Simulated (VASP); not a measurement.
# SrCrF5 (a cell with a defect) in VASP: single point with r2SCAN

Aim: the single point of SrCrF5 (a cell with a defect) with r2SCAN.

Everything below comes from runs of VASP 6.6.1. Logs are shortened: lines on timing, memory, paths and dates and some standing lists are left out, and cuts for length are marked.

**1. The structure**

The cell holds a defect, 7 atoms: a = 4.891 Å, b = 4.775 Å, c = 4.656 Å, α = 98.34°, β = 97.74°, γ = 98.36°.

The cell was built by a generator and needn't be a form met in nature.

**2. Single point, r2SCAN**

Contents of POSCAR:

```
SrCrF5
1.0
    3.6954510000      2.1073290000      2.4131100000
   -3.6193010000      2.0761360000      2.3227720000
    0.0110620000     -4.0682850000      2.2646170000
Sr F Cr
1 5 1
Direct
    0.4920050000      0.4870730000      0.5369270000
    0.2539030000      0.8905510000      0.2867060000
    0.2729250000      0.2494140000      0.8597690000
    0.7512310000      0.0979700000      0.7818420000
    0.0943620000      0.7228230000      0.7314280000
    0.7157010000      0.7836110000      0.1127280000
    0.0165250000      0.9806130000      0.0099320000
```

Contents of INCAR.step1:

```
ALGO = Normal
EDIFF = 1E-4
ENCUT = 520
GGA = PE
ISMEAR = -5
LASPH = T
LCHARG = F
LMAXMIX = 4
LREAL = F
LWAVE = T
NBANDS = 38
NELM = 100
PREC = Accurate
SIGMA = 0.1
```

Contents of INCAR.step2:

```
ALGO = Normal
EDIFF = 1E-6
ENCUT = 520
ISIF = 2
ISMEAR = -1
ISTART = 1
LASPH = T
LCHARG = F
LMAXMIX = 4
LMIXTAU = T
LORBIT = 11
LREAL = F
LWAVE = F
METAGGA = R2SCAN
NBANDS = 38
NELM = 100
PREC = Accurate
SIGMA = 0.1
```

Contents of KPOINTS:

```
Automatic mesh
0
Gamma
  4 4 4
  0 0 0.5
```

Potentials or basis: VASP PAW PBE potentials, release 64 (Sr_sv, F, Cr_pv).

The run is started by

```
$ cat potpaw_PBE.64/Sr_sv/POTCAR potpaw_PBE.64/F/POTCAR potpaw_PBE.64/Cr_pv/POTCAR > POTCAR
$ cp INCAR.step1 INCAR
$ mpirun -np 1 vasp_std > vasp.out
$ cp INCAR.step2 INCAR
$ mpirun -np 1 vasp_std > vasp.out
```

OUTCAR:

```text
EDIFF = 1E-6
   ENCUT = 520
   ISIF = 2
   ISMEAR = -1
   ISTART = 1
   LASPH = T
   LORBIT = 11
   LREAL = F
   METAGGA = R2SCAN
   NELM = 100
   PREC = Accurate

 ion  position               nearest neighbor table
   1  0.492  0.487  0.537-   3 2.30   5 2.59   4 2.70   2 2.71   6 2.84   6 2.84   2 2.92   5 2.96
                             4 3.00   3 3.17   7 3.49   7 3.52
   2  0.254  0.891  0.287-   7 1.76   1 2.71   1 2.92
   3  0.273  0.249  0.860-   7 1.93   1 2.30   1 3.17
   4  0.751  0.098  0.782-   7 1.77   1 2.70   1 3.00
   5  0.094  0.723  0.731-   7 1.77   1 2.59   1 2.96
   6  0.716  0.784  0.113-   7 1.79   1 2.84   1 2.84
   7  0.017  0.981  0.010-   2 1.76   4 1.77   5 1.77   6 1.79   3 1.93   1 3.49   1 3.52

  LATTYP: Found a triclinic cell.
 ALAT       =     7.1370040592
 B/A-ratio  =     0.6523929236
 C/A-ratio  =     1.0249925970
 COS(alpha) =     0.0046561496
 COS(beta)  =     0.5048525924
 COS(gamma) =     0.7494762988

  Lattice vectors:

 A1 = (  -3.6303630000,   6.1444210000,   0.0581550000)
 A2 = (  -0.0110620000,   4.0682850000,  -2.2646170000)
 A3 = (  -7.3147520000,  -0.0311930000,  -0.0903380000)

Analysis of symmetry for initial positions (statically):
=====================================================================
 Subroutine PRICEL returns:
 Original cell was already a primitive cell.

 Routine SETGRP: Setting up the symmetry group for a
 triclinic supercell.

 Subroutine GETGRP returns: Found  1 space group operations
 (whereof  1 operations were pure point group operations)
 out of a pool of  2 trial point group operations.

The static configuration has the point symmetry C_1 .

Analysis of symmetry for dynamics (positions and initial velocities):
=====================================================================
 Subroutine PRICEL returns:
 Original cell was already a primitive cell.

 Routine SETGRP: Setting up the symmetry group for a
 triclinic supercell.

 Subroutine GETGRP returns: Found  1 space group operations
 (whereof  1 operations were pure point group operations)
 out of a pool of  2 trial point group operations.

The dynamic configuration has the point symmetry C_1 .

 Subroutine INISYM returns: Found  1 space group operations
 (whereof  1 operations are pure point group operations),
 and found     1 'primitive' translations

----------------------------------------------------------------------------------------

                                     Primitive cell

  volume of cell :     105.0982

  direct lattice vectors                    reciprocal lattice vectors
     3.695451000  2.107329000  2.413110000     0.134648861  0.078231844  0.139882351
    -3.619301000  2.076136000  2.322772000    -0.138817923  0.079374226  0.143270396
     0.011062000 -4.068285000  2.264617000    -0.001095164 -0.164774120  0.145571651

  length of vectors
     4.890837707  4.775452877  4.656130944     0.209326561  0.214702329  0.219869997

  position of ions in fractional coordinates (direct lattice)
     0.492005000  0.487073000  0.536927000
     0.253903000  0.890551000  0.286706000
     0.272925000  0.249414000  0.859769000
     0.751231000  0.097970000  0.781842000
     0.094362000  0.722823000  0.731428000
     0.715701000  0.783611000  0.112728000
     0.016525000  0.980613000  0.009932000

  ion indices of the primitive-cell ions
   primitive index   ion index
                 1           1
                 2           2
                 3           3
                 4           4
                 5           5
                 6           6
                 7           7

----------------------------------------------------------------------------------------

 KPOINTS: Automatic mesh

Automatic generation of k-mesh.
 Grid dimensions read from file:
 generate k-points for:    4    4    4

 Generating k-lattice:

  Cartesian coordinates                     Fractional coordinates (reciprocal lattice)
     0.033662215  0.019557961  0.034970588     0.250000000  0.000000000 -0.000000000
    -0.034704481  0.019843556  0.035817599     0.000000000  0.250000000  0.000000000
    -0.000273791 -0.041193530  0.036392913    -0.000000000  0.000000000  0.250000000

  Length of vectors
     0.052331640  0.053675582  0.054967499

  Shift w.r.t. Gamma in fractional coordinates (k-lattice)
     0.000000000  0.000000000  0.500000000

 Subroutine IBZKPT returns following result:
 ===========================================

 Found     32 irreducible k-points:

 Following reciprocal coordinates:
            Coordinates               Weight
 -0.000000  0.000000  0.125000      2.000000
  0.250000  0.000000  0.125000      2.000000
  0.500000 -0.000000  0.125000      2.000000
 -0.250000  0.000000  0.125000      2.000000
  0.000000  0.250000  0.125000      2.000000
  0.250000  0.250000  0.125000      2.000000
[... 16 lines left out ...]
  0.500000  0.250000  0.375000      2.000000
 -0.250000  0.250000  0.375000      2.000000
 [... further k-points ...]
   k-points           NKPTS =     32   k-points in BZ     NKDIM =     32   number of bands    NBANDS=     38
   number of dos      NEDOS =    301   number of ions     NIONS =      7
   total plane-waves  NPLWV =  46656
   dimension x,y,z NGX =    36 NGY =   36 NGZ =   36
   dimension x,y,z NGXF=    72 NGYF=   72 NGZF=   72
   ions per type =               1   5   1
   NGX,Y,Z   is equivalent  to a cutoff of  12.24, 12.53, 12.85 a.u.
   NGXF,Y,Z  is equivalent  to a cutoff of  24.47, 25.07, 25.71 a.u.
 SYSTEM =  unknown system
   PREC   = accura    normal or accurate (medium, high low for compatibility)
   ISTART =      1    job   : 0-new  1-cont  2-samecut
   ICHARG =      0    charge: 1-file 2-atom 10-const
   ISPIN  =      1    spin polarized calculation?
   LNONCOLLINEAR =      F non collinear calculations
   LSORBIT =      F    spin-orbit coupling
   LASPH  =      T    aspherical Exc in radial PAW
   ENCUT  =  520.0 eV  38.22 Ry    6.18 a.u.   9.09  8.88  8.66*2*pi/ulx,y,z
   NELM   =    100;   NELMIN=  2; NELMDL=  0     # of ELM steps
   EDIFF  = 0.1E-05   stopping-criterion for ELM
   LREAL  =      F    real-space projection
[... 7 lines left out ...]
   TEBEG  =    0.0;   TEEND  =   0.0 temperature during run
   PSTRESS=    0.0 pullay stress
   NELECT =      57.0000    total number of electrons
   NUPDOWN=      -1.0000    fix difference up-down
   EMIN   =  10.00;   EMAX   =-10.00  energy-range for DOS
   EFERMI =   0.00;   METHOD = LEGACY
   ISMEAR =    -1;   SIGMA  =   0.10  broadening in eV -4-tet -1-fermi 0-gaus
   EFERMI_NEDOS =   21; number of points for ismear=-14 and -15
   IALGO  =     38    algorithm
   IMIX   =      4    mixing-type and parameters
     AMIX     =   0.40;   BMIX     =  1.00
     AMIX_MAG =   1.60;   BMIX_MAG =  1.00
  volume/ion in A,a.u.               =      15.01       101.32
  Fermi-wavevector in a.u.,A,eV,Ry     =   1.335062  2.522901 24.250889  1.782390
  Thomas-Fermi vector in A             =   2.463795
   LORBIT       =     11    0 simple, 1 ext, 2 COOP (PROOUT), +10 PAW based schemes
   METAGGA = R2SCAN    functional components
   LHFCALC =     F    Hartree Fock is set to
   AEXX    =    0.0000 exact exchange contribution
   IVDW    =     0    specifies the selected vdW correction
   LEPSILON=     F    determine dielectric tensor
   LRPA    =     F    only Hartree local field effects (RPA)
 non-spin polarized calculation
  energy-cutoff  :      520.00
  volume of cell :      105.10
 maximum number of plane-waves:      2846
   NGX = 19   NGY = 17   NGZ = 17

 number of electron      57.0000021 magnetization

 Free energy of the ion-electron system (eV)
  ---------------------------------------------------
  ext. energy  EPLUGINS =         0.00000000
  ---------------------------------------------------
  free energy    TOTEN  =       -65.62112130 eV

  energy without entropy =      -65.35904516  energy(sigma->0) =      -65.49008323

 E-fermi :   2.7396     XC(G=0):  -9.6043

 val. band max:        2.4778418763   @ k =   0.0000   0.5000   0.1250
 cond. band min:       2.7536594693   @ k =  -0.0000   0.0000   0.1250
 fundamental gap:      0.2758175930
 Fermi energy:         2.7396127094

 k-point     1 :      -0.0000    0.0000    0.1250
  band No.  band energies     occupation
      1     -43.6952      2.00000
      2     -43.0865      2.00000
      3     -42.8053      2.00000
      4     -34.5407      2.00000
      5     -23.9329      2.00000
      6     -23.3421      2.00000
[... 30 lines left out ...]
     37       8.1510      0.00000
     38       8.9924      0.00000

 k-point     2 :       0.2500    0.0000    0.1250
  band No.  band energies     occupation
      1     -43.6953      2.00000
      2     -43.0866      2.00000
      3     -42.8053      2.00000
      4     -34.5398      2.00000
      5     -23.8734      2.00000
      6     -23.3961      2.00000
[... 30 lines left out ...]
     37       8.0750      0.00000
     38       8.9028      0.00000

 k-point     3 :       0.5000   -0.0000    0.1250
  band No.  band energies     occupation
      1     -43.6953      2.00000
      2     -43.0867      2.00000
      3     -42.8053      2.00000
      4     -34.5390      2.00000
      5     -23.8110      2.00000
      6     -23.4621      2.00000
[... 30 lines left out ...]
     37       8.0933      0.00000
[... 781 lines left out ...]
 k-point    23 :       0.5000    0.2500    0.3750
  band No.  band energies     occupation
      1     -43.6954      2.00000
      2     -43.0868      2.00000
      3     -42.8054      2.00000
      4     -34.5360      2.00000
      5     -23.7492      2.00000
      6     -23.4668      2.00000
[... 30 lines left out ...]
     37       8.3092      0.00000
     38       8.7570      0.00000

 k-point    24 :      -0.2500    0.2500    0.3750
  band No.  band energies     occupation
      1     -43.6954      2.00000
      2     -43.0867      2.00000
      3     -42.8054      2.00000
      4     -34.5367      2.00000
      5     -23.8083      2.00000
      6     -23.4445      2.00000
[... 30 lines left out ...]
     37       8.0997      0.00000
     38       8.9106      0.00000

 [... further k-points ...]
[... 5 lines left out ...]
  --------------------------------------------------------------------------------------
  -------------------------------------------------------------------------------------
  Total        4.0657727      3.6684349      1.1095502      0.7493092     -0.3118803      2.2002103
  in kB       61.9809806     55.9237350     16.9146226     11.4229013     -4.7544834     33.5412736
  external PRESSURE =      44.9397794 kB  Pullay stress =       0.0000000 kB

 VOLUME and BASIS-vectors are now :
 -----------------------------------------------------------------------------
  energy-cutoff  :      520.00
  volume of cell :      105.10
      direct lattice vectors                 reciprocal lattice vectors
     3.695451000  2.107329000  2.413110000     0.134648861  0.078231844  0.139882351
    -3.619301000  2.076136000  2.322772000    -0.138817923  0.079374226  0.143270396
     0.011062000 -4.068285000  2.264617000    -0.001095164 -0.164774120  0.145571651

 POSITION                                       TOTAL-FORCE (eV/Angst)
 -----------------------------------------------------------------------------------
      0.06126     -0.13633      3.53456        -0.275509      0.361584      0.531684
     -2.28171      1.21756      3.33052         1.060379     -0.655203      1.278336
      0.11539     -2.40483      3.18498        -0.012163     -0.611544      0.550701
      2.43020     -1.39427      3.81094        -1.675962      1.401866     -0.806904
     -2.25931     -1.27613      3.56306         1.407395      0.683655     -1.322776
     -0.19004      2.67649      3.80250         0.411062     -1.981604     -0.713376
     -3.48796      2.03030      2.34011        -0.915202      0.801246      0.482335
 -----------------------------------------------------------------------------------
    total drift:                                0.003684      0.008287     -0.009218

  FREE ENERGIE OF THE ION-ELECTRON SYSTEM (eV)
  ---------------------------------------------------
  free  energy   TOTEN  =       -65.6211212954 eV

  energy  without entropy=      -65.3590451592  energy(sigma->0) =      -65.49008323

 total charge

# of ion       s       p       d       tot
------------------------------------------
    1        1.986   5.857   0.118   7.962
    2        1.746   4.395   0.000   6.141
    3        1.741   4.402   0.000   6.142
    4        1.745   4.399   0.000   6.145
    5        1.744   4.395   0.000   6.139
    6        1.744   4.394   0.000   6.137
    7        0.684   6.415   4.192  11.291
--------------------------------------------------
tot         11.390  34.256   4.310  49.956
```

Wall time 7 min (1 thread of Intel Xeon Platinum 8488C (Sapphire Rapids), shared host); peak memory 0.29 GiB.

What came out:

```yaml
Free_energy: -65.6211 eV
Pressure: 4.5 GPa
Largest_force: 2.329 eV/Å
Band_gap_on_the_k_mesh: none (metal or under the smearing width)
Valence_electrons_inside_the_program's_atomic_spheres: Sr 7.96; F 6.14; Cr 11.29
```

Forces in eV/Å, atoms in the order of the input:
```
Sr  -0.276  0.362  0.532
F    1.060 -0.655  1.278
F   -0.012 -0.612  0.551
F   -1.676  1.402 -0.807
F    1.407  0.684 -1.323
F    0.411 -1.982 -0.713
Cr  -0.915  0.801  0.482
```

Levels at points of the mesh, in eV from the Fermi level:
| k point | band 24 | band 25 | band 26 | band 27 | band 28 | band 29 | band 30 | band 31 | band 32 | band 33 |
| --- | --- | --- | --- | --- | --- | --- | --- | --- | --- | --- |
| (0.00, 0.00, 0.12) | -5.48 | -5.28 | -4.97 | -4.48 | -0.30 | 0.01 | 0.11 | 0.87 | 2.50 | 2.81 |

Caveat: the PAW data sets were made with another functional, which shifts forces and pressure a little; an odd number of electrons without spin polarisation forces a metal; a magnetic or distorted state may lie lower; the run has no spin polarisation; semilocal functionals often make such compounds metallic where correlation or magnetic order opens a gap, which also shifts bond lengths; tetrahedron occupations give inexact forces and stress in metals. With open d or f shells a metallic result of r2SCAN can be an artefact of self-interaction; +U or a hybrid may open a gap.
